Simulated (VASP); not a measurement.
A cell of SiC (zinc blende) near equilibrium:

```
CSi
1.0
    0.00000     2.18000     2.18000
    2.18000     0.00000     2.18000
    2.18000     2.18000     0.00000
Si C
1 1
Direct
  0.00000   0.00000   0.00000
  0.25000   0.25000   0.25000
```

All values below come from PBEsol GGA, VASP's PBE PAW potentials (set 64) (plane waves; VASP 6.6.1).

```
run               ΔE (meV/atom)    σxx    σyy    σzz  largest shear component, with its sign (GPa)  gap (eV)
----------------  -------------  -----  -----  -----  --------------------------------------------  --------
as it is                    0.0  -0.26  -0.26  -0.26                                          0.00      1.24
after one change            2.9  -6.04  -2.18  -2.18                                          0.00      1.17
```
Stress is in GPa, positive when the cell is compressed; gaps are those on the k-mesh, and 0.00 means metallic.

**Question.** Which change was made?
A) uniaxial strain of +1.5 % along x
B) isotropic strain of +4.0 %
C) uniaxial strain of +1.5 % along z
D) isotropic strain of -2.0 %

**Answer.** A, uniaxial strain of +1.5 % along x

The compound is SiC in the zinc blende structure. The cell was not relaxed at this level.
